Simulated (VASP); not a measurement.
# NiC (Pm-3m) in VASP: settings compared

The runs below take NiC through single point, with PBE, PBE+U.

All numbers are computed with VASP 6.6.1; they aren't measurements. Logs are shortened: lines on timing, memory, paths and dates and some standing lists are left out, and cuts for length are marked.

## Step 1: The structure

Symmetry: Pm-3m, No. 221, cubic system. Conventional cell: a = 3.199 Å, b = 3.199 Å, c = 3.199 Å, α = 90.00°, β = 90.00°, γ = 90.00°. Ni (site symmetry m-3m) is surrounded by 8 C at 2.77 Å. C (site symmetry m-3m) has 8 Ni at 2.77 Å as nearest neighbours.

The cell was built by a generator and needn't be a form met in nature.

## Step 2: Single point, PBE

INCAR

```
SYSTEM = NiC
ALGO     = Normal         ! electronic algorithm
EDIFF    = 1E-7           ! SCF threshold, eV
ENCUT    = 520            ! plane-wave cutoff, eV
GGA      = PE             ! functional
ISIF     = 2              ! what is computed and relaxed
ISMEAR   = 0              ! smearing method
LASPH    = .True.         ! aspherical terms in the spheres
LCHARG   = .False.        ! write CHGCAR
LREAL    = .False.        ! projectors in reciprocal space
LWAVE    = .False.        ! write WAVECAR
NBANDS   = 14             ! bands
NELM     = 100            ! most SCF steps
PREC     = Accurate       ! precision mode
SIGMA    = 0.1037         ! smearing width, eV
```

KPOINTS

```
k-points
0
Gamma
  6 6 6
  0 0 0
```

POSCAR

```
NiC
1.0
    3.1994790000      0.0000000000      0.0000000000
    0.0000000000      3.1994790000      0.0000000000
    0.0000000000      0.0000000000      3.1994790000
Ni C
1 1
Direct
    0.0000000000      0.0000000000      0.0000000000
    0.5000000000      0.5000000000      0.5000000000
```

Potentials or basis: VASP PAW PBE potentials, release 64 (Ni, C).

On the command line:

```console
$ cat potpaw_PBE.64/Ni/POTCAR potpaw_PBE.64/C/POTCAR > POTCAR
$ mpirun -np 1 vasp_std > vasp.out
```

OUTCAR:

```text
SYSTEM = NiC
   EDIFF = 1E-7
   ENCUT = 520
   GGA = PE
   ISIF = 2
   ISMEAR = 0
   LASPH = .True.
   LREAL = .False.
   NELM = 100
   PREC = Accurate

 ion  position               nearest neighbor table
   1  0.000  0.000  0.000-
   2  0.500  0.500  0.500-

  LATTYP: Found a simple cubic cell.
 ALAT       =     3.1994790000

  Lattice vectors:

 A1 = (   3.1994790000,   0.0000000000,   0.0000000000)
 A2 = (   0.0000000000,   3.1994790000,   0.0000000000)
 A3 = (   0.0000000000,   0.0000000000,   3.1994790000)

Analysis of symmetry for initial positions (statically):
=====================================================================
 Subroutine PRICEL returns:
 Original cell was already a primitive cell.

 Routine SETGRP: Setting up the symmetry group for a
 simple cubic supercell.

 Subroutine GETGRP returns: Found 48 space group operations
 (whereof 48 operations were pure point group operations)
 out of a pool of 48 trial point group operations.

The static configuration has the point symmetry O_h .

Analysis of symmetry for dynamics (positions and initial velocities):
=====================================================================
 Subroutine PRICEL returns:
 Original cell was already a primitive cell.

 Routine SETGRP: Setting up the symmetry group for a
 simple cubic supercell.

 Subroutine GETGRP returns: Found 48 space group operations
 (whereof 48 operations were pure point group operations)
 out of a pool of 48 trial point group operations.

The dynamic configuration has the point symmetry O_h .

 Subroutine INISYM returns: Found 48 space group operations
 (whereof 48 operations are pure point group operations),
 and found     1 'primitive' translations

----------------------------------------------------------------------------------------

                                     Primitive cell

  volume of cell :      32.7520

  direct lattice vectors                    reciprocal lattice vectors
     3.199479000  0.000000000  0.000000000     0.312550887  0.000000000  0.000000000
     0.000000000  3.199479000  0.000000000     0.000000000  0.312550887  0.000000000
     0.000000000  0.000000000  3.199479000     0.000000000  0.000000000  0.312550887

  length of vectors
     3.199479000  3.199479000  3.199479000     0.312550887  0.312550887  0.312550887

  position of ions in fractional coordinates (direct lattice)
     0.000000000  0.000000000  0.000000000
     0.500000000  0.500000000  0.500000000

  ion indices of the primitive-cell ions
   primitive index   ion index
                 1           1
                 2           2

----------------------------------------------------------------------------------------

 KPOINTS: k-points

Automatic generation of k-mesh.
 Grid dimensions read from file:
 generate k-points for:    6    6    6

 Generating k-lattice:

  Cartesian coordinates                     Fractional coordinates (reciprocal lattice)
     0.052091815  0.000000000  0.000000000     0.166666667  0.000000000  0.000000000
     0.000000000  0.052091815  0.000000000     0.000000000  0.166666667  0.000000000
     0.000000000  0.000000000  0.052091815     0.000000000  0.000000000  0.166666667

  Length of vectors
     0.052091815  0.052091815  0.052091815

  Shift w.r.t. Gamma in fractional coordinates (k-lattice)
     0.000000000  0.000000000  0.000000000

 Subroutine IBZKPT returns following result:
 ===========================================

 Found     20 irreducible k-points:

 Following reciprocal coordinates:
            Coordinates               Weight
  0.000000  0.000000  0.000000      1.000000
  0.166667  0.000000  0.000000      6.000000
  0.333333  0.000000  0.000000      6.000000
  0.500000  0.000000  0.000000      3.000000
  0.166667  0.166667  0.000000     12.000000
  0.333333  0.166667  0.000000     24.000000
[... 12 lines left out ...]
  0.500000  0.500000  0.333333      6.000000
  0.500000  0.500000  0.500000      1.000000
   k-points           NKPTS =     20   k-points in BZ     NKDIM =     20   number of bands    NBANDS=     14
   number of dos      NEDOS =    301   number of ions     NIONS =      2
   total plane-waves  NPLWV =  13824
   dimension x,y,z NGX =    24 NGY =   24 NGZ =   24
   dimension x,y,z NGXF=    48 NGYF=   48 NGZF=   48
   ions per type =               1   1
   NGX,Y,Z   is equivalent  to a cutoff of  12.47, 12.47, 12.47 a.u.
   NGXF,Y,Z  is equivalent  to a cutoff of  24.94, 24.94, 24.94 a.u.
 SYSTEM =  NiC
   PREC   = accura    normal or accurate (medium, high low for compatibility)
   ISTART =      0    job   : 0-new  1-cont  2-samecut
   ICHARG =      2    charge: 1-file 2-atom 10-const
   ISPIN  =      1    spin polarized calculation?
   LNONCOLLINEAR =      F non collinear calculations
   LSORBIT =      F    spin-orbit coupling
   LASPH  =      T    aspherical Exc in radial PAW
   ENCUT  =  520.0 eV  38.22 Ry    6.18 a.u.   5.95  5.95  5.95*2*pi/ulx,y,z
   NELM   =    100;   NELMIN=  2; NELMDL= -5     # of ELM steps
   EDIFF  = 0.1E-06   stopping-criterion for ELM
   LREAL  =      F    real-space projection
   EDIFFG = 0.1E-05   stopping-criterion for IOM
   NSW    =      0    number of steps for IOM
   IBRION =     -1    ionic relax: 0-MD 1-quasi-New 2-CG
   NFREE  =      0    steps in history (QN), initial steepest desc. (CG)
   ISIF   =      2    stress and relaxation
   ISYM   =      2    0-nonsym 1-usesym 2-fastsym
   POTIM  = 0.5000    time-step for ionic-motion
   TEBEG  =    0.0;   TEEND  =   0.0 temperature during run
   PSTRESS=    0.0 pullay stress
   NELECT =      14.0000    total number of electrons
   NUPDOWN=      -1.0000    fix difference up-down
   EMIN   =  10.00;   EMAX   =-10.00  energy-range for DOS
   EFERMI =   0.00;   METHOD = LEGACY
   ISMEAR =     0;   SIGMA  =   0.10  broadening in eV -4-tet -1-fermi 0-gaus
   EFERMI_NEDOS =   21; number of points for ismear=-14 and -15
   IALGO  =     38    algorithm
   IMIX   =      4    mixing-type and parameters
     AMIX     =   0.40;   BMIX     =  1.00
     AMIX_MAG =   1.60;   BMIX_MAG =  1.00
  volume/ion in A,a.u.               =      16.38       110.51
  Fermi-wavevector in a.u.,A,eV,Ry     =   1.233213  2.330435 20.691949  1.520815
  Thomas-Fermi vector in A             =   2.367953
   LORBIT       =      0    0 simple, 1 ext, 2 COOP (PROOUT), +10 PAW based schemes
   GGA     = PE    functional components
   LHFCALC =     F    Hartree Fock is set to
   AEXX    =    0.0000 exact exchange contribution
   IVDW    =     0    specifies the selected vdW correction
   LEPSILON=     F    determine dielectric tensor
   LRPA    =     F    only Hartree local field effects (RPA)
 non-spin polarized calculation
 Gauss-broadening in eV      SIGMA  =   0.10
  energy-cutoff  :      520.00
  volume of cell :       32.75
 maximum number of plane-waves:       912
 NGX is ok and might be reduce to    24
   NGX = 11   NGY = 11   NGZ = 11

 number of electron      13.9999970 magnetization

 Free energy of the ion-electron system (eV)
  ---------------------------------------------------
  ext. energy  EPLUGINS =         0.00000000
  ---------------------------------------------------
  free energy    TOTEN  =        -8.45234329 eV

  energy without entropy =       -8.42772217  energy(sigma->0) =       -8.44003273

 E-fermi :   2.2051     XC(G=0): -10.0486

 val. band max:        2.2022324317   @ k =   0.1667   0.1667   0.1667
 cond. band min:       2.2691214163   @ k =   0.1667   0.1667   0.0000
 fundamental gap:      0.0668889846
 Fermi energy:         2.2051259923

 k-point     1 :       0.0000    0.0000    0.0000
  band No.  band energies     occupation
      1      -7.8839      2.00000
      2       1.0523      2.00000
      3       1.0523      2.00000
      4       1.7975      2.00000
      5       1.7975      2.00000
      6       1.7975      2.00000
      7       3.2790      0.00000
      8       3.2790      0.00000
      9       3.2790      0.00000
     10       4.4899      0.00000
     11      13.7090      0.00000
     12      13.7090      0.00000
     13      16.3572      0.00000
     14      16.3572      0.00000

 k-point     2 :       0.1667    0.0000    0.0000
  band No.  band energies     occupation
      1      -7.6291      2.00000
      2       0.7561      2.00000
      3       1.0829      2.00000
      4       1.5949      2.00000
      5       1.5949      2.00000
      6       1.8045      2.00000
      7       2.0739      1.92657
      8       3.6106      0.00000
      9       3.6106      0.00000
     10       5.7133      0.00000
     11      12.7710      0.00000
     12      13.9705      0.00000
     13      15.9046      0.00000
     14      15.9046      0.00000

 k-point     3 :       0.3333    0.0000    0.0000
  band No.  band energies     occupation
      1      -6.9955      2.00000
      2      -0.8350      2.00000
      3       1.1447      2.00000
      4       1.3108      2.00000
      5       1.3108      2.00000
      6       1.8186      2.00000
      7       1.9961      1.99563
      8       4.1827      0.00000
      9       4.1827      0.00000
     10       7.0933      0.00000
     11      10.7325      0.00000
     12      14.7299      0.00000
     13      14.9155      0.00000
     14      14.9155      0.00000
[... 256 lines left out ...]
 k-point    19 :       0.5000    0.5000    0.3333
  band No.  band energies     occupation
      1      -5.1388      2.00000
      2      -0.0278      2.00000
      3      -0.0278      2.00000
      4       0.4294      2.00000
      5       1.8106      2.00000
      6       2.0330      1.98111
      7       2.9866      0.00000
      8       2.9866      0.00000
      9       3.7061      0.00000
     10       6.4029      0.00000
     11       8.7170      0.00000
     12       8.7170      0.00000
     13      11.5632      0.00000
     14      18.6520      0.00000

 k-point    20 :       0.5000    0.5000    0.5000
  band No.  band energies     occupation
      1      -4.8612      2.00000
      2      -0.1055      2.00000
      3      -0.1055      2.00000
      4      -0.1055      2.00000
      5       2.0362      1.97877
      6       2.0362      1.97877
      7       3.6319      0.00000
      8       3.6319      0.00000
      9       3.6319      0.00000
     10       7.6401      0.00000
     11       7.6401      0.00000
     12       7.6401      0.00000
     13       9.2890      0.00000
     14      19.7339      0.00000

------------------------ aborting loop because EDIFF is reached ----------------------------------------

  FORCE on cell =-STRESS in cart. coord.  units (eV):
  Direction    XX          YY          ZZ          XY          YZ          ZX
  --------------------------------------------------------------------------------------
  -------------------------------------------------------------------------------------
  Total       -6.7572135     -6.7572135     -6.7572135      0.0000000     -0.0000000      0.0000000
  in kB     -330.5524893   -330.5524893   -330.5524893      0.0000000     -0.0000000      0.0000000
  external PRESSURE =    -330.5524893 kB  Pullay stress =       0.0000000 kB

 VOLUME and BASIS-vectors are now :
 -----------------------------------------------------------------------------
  energy-cutoff  :      520.00
  volume of cell :       32.75
      direct lattice vectors                 reciprocal lattice vectors
     3.199479000  0.000000000  0.000000000     0.312550887  0.000000000  0.000000000
     0.000000000  3.199479000  0.000000000     0.000000000  0.312550887  0.000000000
     0.000000000  0.000000000  3.199479000     0.000000000  0.000000000  0.312550887

 POSITION                                       TOTAL-FORCE (eV/Angst)
 -----------------------------------------------------------------------------------
      0.00000      0.00000      0.00000         0.000000      0.000000      0.000000
      1.59974      1.59974      1.59974         0.000000      0.000000      0.000000
 -----------------------------------------------------------------------------------
    total drift:                                0.000000      0.000000     -0.000000

  FREE ENERGIE OF THE ION-ELECTRON SYSTEM (eV)
  ---------------------------------------------------
  free  energy   TOTEN  =        -8.4523432870 eV

  energy  without entropy=       -8.4277221692  energy(sigma->0) =       -8.44003273
```

Wall time 32 s (1 thread of AMD EPYC, shared host); peak memory 0.1 GiB.

Results:

```
Free energy            : -8.4523 eV
Pressure               : -33.1 GPa
Band gap on the k mesh : none (metal or under the smearing width)
```

Levels at points of the mesh, in eV from the Fermi level:
```csv
k point,band 5,band 6,band 7,band 8,band 9,band 10
"(0.00, 0.00, 0.00)",-0.41,-0.41,1.07,1.07,1.07,2.28
"(0.50, 0.00, 0.00)",-1.01,-0.38,-0.07,2.25,2.25,6.38
"(0.50, 0.50, 0.00)",-0.62,-0.62,-0.43,-0.18,1.99,3.08
"(0.50, 0.50, 0.50)",-0.17,-0.17,1.43,1.43,1.43,5.43
```

Caveat: the pressure on the cell as given is tens of GPa. Spin polarisation is off, so any magnetic state and its effect on volume and gap are missing.

## Step 3: Single point, PBE

INCAR

```
PREC     = Accurate       # precision mode
ENCUT    = 520            # plane-wave cutoff, eV
EDIFF    = 1E-6           # SCF threshold, eV
ISMEAR   = 0              # smearing method
SIGMA    = 0.1037         # smearing width, eV
LREAL    = F              # projectors in reciprocal space
LASPH    = T              # aspherical terms in the spheres
NELM     = 80             # most SCF steps
ALGO     = Normal         # electronic algorithm
ISIF     = 2              # what is computed and relaxed
LWAVE    = F              # write WAVECAR
LCHARG   = F              # write CHGCAR
GGA      = PE             # functional
NBANDS   = 14             # bands
```

KPOINTS

```
regular mesh
0
Gamma
  6 6 6
```

POSCAR is that of step 2.

Potentials or basis: VASP PAW PBE potentials, release 64 (Ni, C).

On the command line:

```console
$ cat potpaw_PBE.64/Ni/POTCAR potpaw_PBE.64/C/POTCAR > POTCAR
$ mpirun -np 1 vasp_std > vasp.out
```

Run time: 32 s. Hardware: 1 thread of AMD EPYC, shared host; peak memory 0.1 GiB.

It converged, with:

| Quantity | Value |
| --- | --- |
| Free energy | -8.4523 eV |
| Pressure | -33.2 GPa |
| Band gap on the k mesh | none (metal or under the smearing width) |

Levels at points of the mesh, in eV from the Fermi level:
```csv
k point,band 3,band 4,band 5,band 6,band 7,band 8,band 9,band 10,band 11,band 12
"(0.00, 0.00, 0.00)",-1.15,-0.41,-0.41,-0.41,1.07,1.07,1.07,2.28,11.50,11.50
"(0.50, 0.00, 0.00)",-1.03,-1.01,-1.01,-0.38,-0.07,2.25,2.25,6.38,6.62,12.20
"(0.50, 0.50, 0.00)",-1.85,-1.07,-0.62,-0.62,-0.43,-0.18,1.99,3.08,9.54,9.54
"(0.50, 0.50, 0.50)",-2.31,-2.31,-0.17,-0.17,1.43,1.43,1.43,5.43,5.43,5.43
```

Caveat: the pressure on the cell as given is tens of GPa.

[end of part 1 of 2]
